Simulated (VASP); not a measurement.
# B5W2 with optB86b-vdW: from relaxation to properties, part 2 of 5

What structure does B5W2 take at this level, and what are its properties? The start is a cell from a database of measured crystal structures.

VASP 6.6.1; optB86b-vdW; plane waves and PAW (B, W).

Still holding for the runs below: This run has no spin polarisation. Its electron count is odd, so without a moment it is a metal by construction.

So far. Step 2 (Relaxing cell and atoms (optB86b-vdW)): It ends with a largest force of 0.010 eV/Å and a pressure of 0.02 GPa. The volume lies +7.7 % from that of the database's start.

## (3) Second relaxation

The basis stayed that of the start cell while the cell moved. A rerun from the cell reached resets it; the error of the finite cutoff stays.

Contents of INCAR:

```
SYSTEM = B5W2
PREC = Accurate
ENCUT = 420
EDIFF = 1E-06
NELM = 100
ISMEAR = 0
SIGMA = 0.05
LREAL = .FALSE.
ALGO = Normal
GGA = MK
AGGAC = 0
LUSE_VDW = .TRUE.
PARAM1 = 0.1234
PARAM2 = 1
LASPH = .TRUE.
NBANDS = 20
LORBIT = 11
LWAVE = .FALSE.
LCHARG = .FALSE.
KPAR = 4
IBRION = 2
NSW = 60
ISIF = 3
EDIFFG = -0.01
```

Contents of POSCAR:

```
B5W2
1.0
    3.0902715095      0.0000000000      0.0000000000
   -1.5451357547     -2.6762536318      0.0000000000
    0.0000000000      1.7841690878     -7.1360657326
B W
5 2
Direct
    0.8143021977      0.6286043954      0.4429065931
    0.1856978023      0.3713956046      0.5570934069
    0.6688229444      0.3376458888      0.0064688333
    0.3311770556      0.6623541112      0.9935311667
    0.5000000000      0.0000000000      0.5000000000
    0.9233060519      0.8466121039      0.7699181558
    0.0766939481      0.1533878961      0.2300818442
```

Contents of KPOINTS:

```
Automatic mesh
0
Gamma
10 10 10
0 0 0
```

PAW data sets: B and W (PBE family, release 64).

Run with:

```console
mpirun -np 4 vasp_std
```

The program printed:

```text
[banner, memory and clock lines left out]
running    4 mpi-ranks, on    1 nodes
 distrk:  each k-point on    1 cores,    4 groups
 distr:  one band on    1 cores,    1 groups

 POSCAR found type information on POSCAR B W
 POSCAR found :  2 types and       7 ions
 [... a notice as in an earlier step ...]

 [... a notice as in an earlier step ...]

 LDA part: xc-table for (Slater+PW92), standard interpolation
 POSCAR, INCAR and KPOINTS ok, starting setup
 FFT: planning ... GRIDC
 FFT: planning ... GRID_SOFT
 FFT: planning ... GRID
 WAVECAR not read
 entering main loop
       N       E                     dE             d eps       ncg     rms          rms(c)
DAV:   1     0.681241145466E+02    0.68124E+02   -0.10924E+04  4640   0.102E+03
DAV:   2    -0.496927155016E+02   -0.11782E+03   -0.11270E+03  5560   0.254E+02
DAV:   3    -0.577893989870E+02   -0.80967E+01   -0.77774E+01  6992   0.527E+01
DAV:   4    -0.579374587320E+02   -0.14806E+00   -0.14714E+00  6524   0.608E+00
DAV:   5    -0.579393004959E+02   -0.18418E-02   -0.18384E-02  6596   0.673E-01    0.433E+01
DAV:   6    -0.513377267837E+02    0.66016E+01   -0.57938E+01  6540   0.325E+01    0.122E+01
DAV:   7    -0.507535386728E+02    0.58419E+00   -0.74667E+00  6248   0.173E+01    0.115E+01
DAV:   8    -0.505748750663E+02    0.17866E+00   -0.10446E+00  6360   0.599E+00    0.363E+00
DAV:   9    -0.505773511844E+02   -0.24761E-02   -0.67856E-02  5932   0.173E+00    0.205E-01
DAV:  10    -0.505768236002E+02    0.52758E-03   -0.25620E-03  6084   0.309E-01    0.936E-02
DAV:  11    -0.505767810184E+02    0.42582E-04   -0.34352E-04  6236   0.112E-01    0.264E-02
DAV:  12    -0.505767740085E+02    0.70100E-05   -0.21892E-05  6420   0.314E-02    0.109E-02
DAV:  13    -0.505767727762E+02    0.12323E-05   -0.21536E-06  3656   0.855E-03    0.304E-03
DAV:  14    -0.505767728793E+02   -0.10307E-06   -0.35431E-07  3460   0.382E-03
   1 F= -.50576773E+02 E0= -.50575619E+02  d E =-.505768E+02
 curvature:   0.00 expect dE= 0.000E+00 dE for cont linesearch  0.000E+00
 trial: gam= 0.00000 g(F)=  0.167E-04 g(S)=  0.458E-04 ort = 0.000E+00 (trialstep = 0.100E+01)
 search vector abs. value=  0.625E-04
 reached required accuracy - stopping structural energy minimisation
```

The job ended after 39 s (4 MPI ranks of Intel Xeon 6975P-C (Granite Rapids), shared host; peak memory 1.7 GiB; 2.5 min of CPU time).

OUTCAR, selected parts (step 3):

```text
  LATTYP: Found a trigonal (rhomboedric) cell.
 ALAT       =     7.3557252174
 COS(alpha) =     0.9117504934

The static configuration has the point symmetry D_3d.

 Found    116 irreducible k-points:

   dimension x,y,z NGX =    24 NGY =   24 NGZ =   50
   dimension x,y,z NGXF=    48 NGYF=   48 NGZF=  100

   ENCUT  =  420.0 eV  30.87 Ry    5.56 a.u.   5.16  5.16 12.29*2*pi/ulx,y,z

   NELECT =      27.0000    total number of electrons

 E-fermi :   9.9858

 k-point     1 :       0.0000    0.0000    0.0000
  band No.  band energies     occupation
    ...
     12       7.9995      2.00000
     13       8.0012      2.00000
     14       8.0012      2.00000
     15       9.3792      2.00000
     16       9.3792      2.00000
     17      10.5854      0.00000
     18      10.5854      0.00000
     19      12.1004      0.00000
     20      12.3968      0.00000

 k-point     2 :       0.1000    0.0000   -0.0000
  band No.  band energies     occupation
    ...
     12       7.6438      2.00000
     13       8.2491      2.00000
     14       8.7031      2.00000
     15       9.3815      2.00000
     16       9.5679      2.00000
     17      10.8505      0.00000
     18      11.1565      0.00000
     19      12.1117      0.00000
     20      12.5325      0.00000

Total vdW correction in eV:      1.9482887

  Total        0.0521449      0.0521449     -0.0348045     -0.0000000     -0.0000000      0.0000000
  in kB        1.4155968      1.4155968     -0.9448519     -0.0000000     -0.0000000      0.0000000
  external PRESSURE =       0.6287806 kB  Pullay stress =       0.0000000 kB

  energy-cutoff  :      420.00
  volume of cell :       59.02
      direct lattice vectors                 reciprocal lattice vectors
     3.090271509  0.000000000  0.000000000     0.323596162 -0.186828331 -0.046711079
    -1.545135755 -2.676253632  0.000000000     0.000000000 -0.373656662 -0.093422159
     0.000000000  1.784169088 -7.136065733     0.000000000  0.000000000 -0.140133238

 POSITION                                       TOTAL-FORCE (eV/Angst)
 -----------------------------------------------------------------------------------
      1.54514     -0.89208     -3.16061        -0.000000      0.000000      0.008527
      0.00000     -0.00000     -3.97546         0.000000     -0.000000     -0.008527
      1.54514     -0.89208     -0.04616         0.000000     -0.000000     -0.009901
      0.00000     -0.00000     -7.08990        -0.000000      0.000000      0.009901
      1.54514      0.89208     -3.56803        -0.000000     -0.000000      0.000000
      1.54514     -0.89208     -5.49419         0.000000     -0.000000     -0.001412
      0.00000      0.00000     -1.64188        -0.000000      0.000000      0.001412
 -----------------------------------------------------------------------------------
    total drift:                                0.000000      0.000000     -0.000000

  FREE ENERGIE OF THE ION-ELECTRON SYSTEM (eV)
  ---------------------------------------------------
  free  energy   TOTEN  =       -50.5767728793 eV

  energy  without entropy=      -50.5744642400  energy(sigma->0) =      -50.57561856

Total vdW correction in eV:      1.9482945

 total charge
# of ion       s       p       d       tot
------------------------------------------
    1        0.658   1.309   0.000   1.967
    2        0.658   1.309   0.000   1.967
    3        0.649   1.306   0.000   1.954
    4        0.649   1.306   0.000   1.954
    5        0.647   1.272   0.000   1.919
    6        0.503   0.653   4.482   5.638
    7        0.503   0.653   4.482   5.638
--------------------------------------------------
tot          4.267   7.807   8.964  21.038

[... 3 parts as in an earlier step ...]

[... 7 further parts left out ...]
```

CONTCAR:

```
B5W2
   1.00000000000000
     3.0902715095000000    0.0000000000000000    0.0000000000000000
    -1.5451357547000000   -2.6762536317999999    0.0000000000000000
     0.0000000000000000    1.7841690878000001   -7.1360657325999997
  B               W
     5     2
Direct
     0.8143021977000018    0.6286043954000036    0.4429065930999982
     0.1856978022999982    0.3713956045999964    0.5570934069000018
     0.6688229443999987    0.3376458887999974    0.0064688332999978
     0.3311770556000013    0.6623541112000026    0.9935311667000022
     0.5000000000000000    0.0000000000000000    0.5000000000000000
     0.9233060518999991    0.8466121039000001    0.7699181557999992
     0.0766939481000009    0.1533878960999999    0.2300818442000008
```

Little changed from the start: no atom moved by 0.005 Å and no cell edge by 0.1 %.

This step gave:

| Property | Result |
| --- | --- |
| free energy (TOTEN) | -50.5768 eV |
| energy at zero smearing | -50.5756 eV |
| pressure | 0.06288 GPa |
| SCF cycles over all ionic steps | 14 |

It ends with a largest force of 0.010 eV/Å and a pressure of 0.06 GPa. The volume moved by under 0.01 %: the run met its threshold at the first step.

## (4) Density, ELF and potential (optB86b-vdW)

A single point on the relaxed cell gives a clean self-consistent state, with density, ELF and potential written out.

Edit INCAR of step 3 so:

```diff
@@ -18,7 +18,5 @@
 LWAVE = .FALSE.
-LCHARG = .FALSE.
-KPAR = 4
-IBRION = 2
-NSW = 60
-ISIF = 3
-EDIFFG = -0.01
+LCHARG = .TRUE.
+ISIF = 2
+LELF = .TRUE.
+LVHAR = .TRUE.
```

POSCAR is that of step 3.

KPOINTS is that of step 3.

Run with:

```console
mpirun -np 4 vasp_std
```

The program printed:

```text
[banner, memory and clock lines left out]
running    4 mpi-ranks, on    1 nodes
 distrk:  each k-point on    4 cores,    1 groups
 distr:  one band on    1 cores,    4 groups

 POSCAR found type information on POSCAR B W
 POSCAR found :  2 types and       7 ions
 [... a notice as in an earlier step ...]

 [... a notice as in an earlier step ...]

 LDA part: xc-table for (Slater+PW92), standard interpolation
 POSCAR, INCAR and KPOINTS ok, starting setup
 FFT: planning ... GRIDC
 FFT: planning ... GRID_SOFT
 FFT: planning ... GRID
 WAVECAR not read
 entering main loop
       N       E                     dE             d eps       ncg     rms          rms(c)
DAV:   1     0.681241145475E+02    0.68124E+02   -0.10924E+04  4640   0.102E+03
DAV:   2    -0.496927155012E+02   -0.11782E+03   -0.11270E+03  5560   0.254E+02
DAV:   3    -0.577893989869E+02   -0.80967E+01   -0.77774E+01  6992   0.527E+01
DAV:   4    -0.579374587329E+02   -0.14806E+00   -0.14714E+00  6524   0.608E+00
DAV:   5    -0.579393004950E+02   -0.18418E-02   -0.18384E-02  6596   0.673E-01    0.433E+01
DAV:   6    -0.513377267836E+02    0.66016E+01   -0.57938E+01  6540   0.325E+01    0.122E+01
DAV:   7    -0.507535386730E+02    0.58419E+00   -0.74667E+00  6248   0.173E+01    0.115E+01
DAV:   8    -0.505748750667E+02    0.17866E+00   -0.10446E+00  6360   0.599E+00    0.363E+00
DAV:   9    -0.505773511847E+02   -0.24761E-02   -0.67856E-02  5932   0.173E+00    0.205E-01
DAV:  10    -0.505768236003E+02    0.52758E-03   -0.25620E-03  6084   0.309E-01    0.936E-02
DAV:  11    -0.505767810179E+02    0.42582E-04   -0.34352E-04  6236   0.112E-01    0.264E-02
DAV:  12    -0.505767740079E+02    0.70101E-05   -0.21892E-05  6420   0.314E-02    0.109E-02
DAV:  13    -0.505767727753E+02    0.12325E-05   -0.21536E-06  3656   0.855E-03    0.304E-03
DAV:  14    -0.505767728804E+02   -0.10507E-06   -0.35431E-07  3460   0.382E-03
   1 F= -.50576773E+02 E0= -.50575619E+02  d E =-.230864E-02
```

Wall time 22 s (4 MPI ranks); peak memory 1 GiB.

From OUTCAR (step 4):

```text
The static configuration has the point symmetry D_3d.

 Found    116 irreducible k-points:

   NELECT =      27.0000    total number of electrons

 E-fermi :   9.9858

Total vdW correction in eV:      1.9482887

  Total        0.0521449      0.0521449     -0.0348045     -0.0000000     -0.0000000      0.0000000
  in kB        1.4155967      1.4155967     -0.9448521     -0.0000000     -0.0000000      0.0000000
  external PRESSURE =       0.6287805 kB  Pullay stress =       0.0000000 kB

 POSITION                                       TOTAL-FORCE (eV/Angst)
 -----------------------------------------------------------------------------------
      1.54514     -0.89208     -3.16061        -0.000000      0.000000      0.008527
      0.00000     -0.00000     -3.97546         0.000000     -0.000000     -0.008527
      1.54514     -0.89208     -0.04616         0.000000     -0.000000     -0.009901
      0.00000     -0.00000     -7.08990        -0.000000      0.000000      0.009901
      1.54514      0.89208     -3.56803        -0.000000      0.000000      0.000000
      1.54514     -0.89208     -5.49419         0.000000     -0.000000     -0.001412
      0.00000      0.00000     -1.64188        -0.000000      0.000000      0.001412
 -----------------------------------------------------------------------------------
    total drift:                                0.000000      0.000000     -0.000000

  FREE ENERGIE OF THE ION-ELECTRON SYSTEM (eV)
  ---------------------------------------------------
  free  energy   TOTEN  =       -50.5767728804 eV

  energy  without entropy=      -50.5744642412  energy(sigma->0) =      -50.57561856

Total vdW correction in eV:      1.9482945

[... 16 parts as in an earlier step ...]
```

This step gave:

- SCF cycles: 14

Valence electrons inside each PAW sphere by angular momentum. Sphere charges, by row:

| atom | s (e) | p (e) | d (e) | tot (e) |
| --- | --- | --- | --- | --- |
| B1 | 0.658 | 1.309 | 0 | 1.967 |
| B2 | 0.658 | 1.309 | 0 | 1.967 |
| B3 | 0.649 | 1.306 | 0 | 1.954 |
| B4 | 0.649 | 1.306 | 0 | 1.954 |
| B5 | 0.647 | 1.272 | 0 | 1.919 |
| W6 | 0.503 | 0.653 | 4.482 | 5.638 |
| W7 | 0.503 | 0.653 | 4.482 | 5.638 |

ELF in the ac plane of the conventional cell at fractional y = 0.000, with atoms of B and W within 0.2 Å of it. It is the smooth field of the valence electrons, not physical close to the nuclei.

Ten even steps from '0' (0.01) to '9' (0.74), each cell a mean:
```
12246889875321
00012345432100
11123566543211
66667889876666
23677666677753
77654322234667
55543322234455
34688766678853
55777666677765
54433322233444
44444444444444
23677777777753
34677766677764
44443333333444
55443333333455
34688776778864
45787655678865
44443222233444
77765322345777
12577777777742
66556789876566
00123455542110
00013455432100
12346899986422
```
Columns run along a (3.1 Å), rows up along c (21.4 Å), edges of the conventional cell, whose origin can differ from the input's. Atoms in or near the plane, at fractional coordinates: B at (0.00, 0.19), B at (0.00, 0.81), B at (0.00, 0.33), B at (0.00, 0.67), B at (0.00, 0.50), W at (0.00, 0.08), W at (0.00, 0.92).

Electrostatic potential energy in the ac plane of the conventional cell at fractional y = 0.000, with atoms of B and W within 0.2 Å of it. With pseudopotentials it is smooth inside the atoms' cores, unlike the true potential.

Ten even steps from '_' (-31 eV) to '@' (-1 eV), each cell a mean:
```
****##%%%%%%%%%%%%%%%%%%##**
____..--++##@@@@%%##++::..__
::--==++##%%@@@@@@%%**++--::
====**%%%%%%####%%%%%%##**==
**--..++%%%%%%%%%%%%##==__==
%%%%%%%%%%##******##%%%%%%%%
@@@@@@%%##********##%%%%@@@@
++--::**%%%%%%%%%%%%%%++::==
++==++##%%%%%%%%%%%%%%##====
@@@@@@%%##**++++++**##%%@@@@
@@@@@@@@%%####**####%%@@@@@@
++----**%%%%%%%%%%%%%%++::==
======##%%%%%%%%%%%%%%**====
@@@@@@%%%%##******##%%@@@@@@
@@@@@@%%##********##%%@@@@@@
++----**%%%%%%%%%%%%%%++--==
++====##%%%%%%%%%%%%%%**--==
@@@@@@%%##**++++++**##%%@@@@
****##%%%%##########%%%%##**
**::__++%%%%%%%%%%%%##--__==
++**##%%%%%%%%%%%%%%%%%%##**
....--==**%%@@@@@@##**==::..
__..::==**%%@@@@@@##++--..__
##%%%%%%%%%%%%%%%%%%%%%%%%%%
```
Columns run along a (3.1 Å; values clipped at the 3rd and 97th percentile), rows up along c (21.4 Å), edges of the conventional cell, whose origin can differ from the input's. Atoms in or near the plane, at fractional coordinates: B at (0.00, 0.19), B at (0.00, 0.81), B at (0.00, 0.33), B at (0.00, 0.67), B at (0.00, 0.50), W at (0.00, 0.08), W at (0.00, 0.92).

Valence density in the ac plane of the conventional cell at fractional y = 0.000, with atoms of B and W within 0.2 Å of it. It is the smooth field of the valence electrons, not physical close to the nuclei.

Values in e/Å³, 24 rows by 14 columns, each cell a mean:
```
0.34 0.34 0.35 0.36 0.40 0.47 0.52 0.54 0.51 0.44 0.39 0.36 0.34 0.34
0.81 0.74 0.64 0.55 0.43 0.33 0.29 0.28 0.29 0.36 0.47 0.58 0.67 0.76
0.62 0.59 0.53 0.46 0.39 0.35 0.34 0.34 0.34 0.36 0.41 0.48 0.55 0.60
0.58 0.56 0.52 0.50 0.50 0.55 0.60 0.62 0.59 0.53 0.50 0.50 0.54 0.57
0.54 0.64 0.69 0.62 0.52 0.46 0.45 0.44 0.45 0.48 0.54 0.64 0.69 0.61
0.42 0.41 0.39 0.37 0.36 0.37 0.37 0.38 0.37 0.36 0.36 0.37 0.39 0.41
0.31 0.31 0.31 0.33 0.35 0.38 0.41 0.41 0.40 0.37 0.34 0.32 0.31 0.31
0.53 0.61 0.65 0.59 0.50 0.44 0.41 0.40 0.42 0.46 0.52 0.61 0.65 0.58
0.53 0.55 0.54 0.50 0.45 0.43 0.43 0.43 0.43 0.43 0.46 0.51 0.55 0.54
0.24 0.25 0.26 0.29 0.34 0.40 0.44 0.45 0.43 0.38 0.32 0.28 0.26 0.24
0.25 0.26 0.27 0.30 0.34 0.39 0.43 0.44 0.42 0.37 0.32 0.29 0.27 0.26
0.47 0.56 0.62 0.59 0.54 0.52 0.52 0.53 0.52 0.52 0.55 0.60 0.62 0.53
0.47 0.52 0.55 0.52 0.49 0.49 0.50 0.51 0.50 0.48 0.49 0.53 0.55 0.51
0.23 0.23 0.25 0.28 0.33 0.39 0.43 0.45 0.43 0.37 0.32 0.27 0.24 0.23
0.27 0.28 0.29 0.31 0.34 0.39 0.43 0.44 0.42 0.38 0.33 0.30 0.28 0.28
0.52 0.58 0.61 0.56 0.49 0.45 0.43 0.43 0.44 0.46 0.51 0.58 0.61 0.56
0.55 0.59 0.59 0.53 0.46 0.42 0.40 0.39 0.40 0.43 0.48 0.55 0.60 0.57
0.27 0.28 0.29 0.31 0.35 0.39 0.42 0.43 0.42 0.38 0.33 0.30 0.28 0.28
0.51 0.49 0.45 0.41 0.38 0.36 0.35 0.35 0.35 0.36 0.38 0.42 0.47 0.50
0.53 0.63 0.70 0.63 0.55 0.51 0.51 0.51 0.51 0.52 0.57 0.66 0.70 0.60
0.54 0.52 0.48 0.45 0.46 0.51 0.56 0.57 0.55 0.49 0.45 0.45 0.49 0.53
0.69 0.65 0.57 0.50 0.41 0.34 0.31 0.31 0.31 0.36 0.43 0.52 0.60 0.66
0.76 0.70 0.61 0.52 0.42 0.34 0.30 0.30 0.31 0.36 0.45 0.55 0.63 0.71
0.27 0.28 0.30 0.35 0.42 0.51 0.58 0.61 0.57 0.48 0.39 0.33 0.29 0.28
```
Columns run along a (3.1 Å), rows up along c (21.4 Å), edges of the conventional cell, whose origin can differ from the input's. Atoms in or near the plane, at fractional coordinates: B at (0.00, 0.19), B at (0.00, 0.81), B at (0.00, 0.33), B at (0.00, 0.67), B at (0.00, 0.50), W at (0.00, 0.08), W at (0.00, 0.92).

In this run the pressure is 0.06 GPa, small enough to go on.

(Continued in part 3 of 5.)

[Lines on the potential files, build, host, timing and source positions are cut from VASP's logs without a mark.]

[Logs are printed without paths, hosts, clocks, repeated set-up lines and the standing remarks that a program may print on its own settings, such as how far it seeks lower states.]

[Hosts, paths, dates, database ids (printed as entryN), source tags and the programs' standing remarks are cut or masked in the printed files.]

[A measured line is paired with the nearest computed mode of its activity, which favours agreement.]

[In band tables of VASP the shares of atoms and orbitals are scaled to a sum of 1 inside the atoms' spheres.]
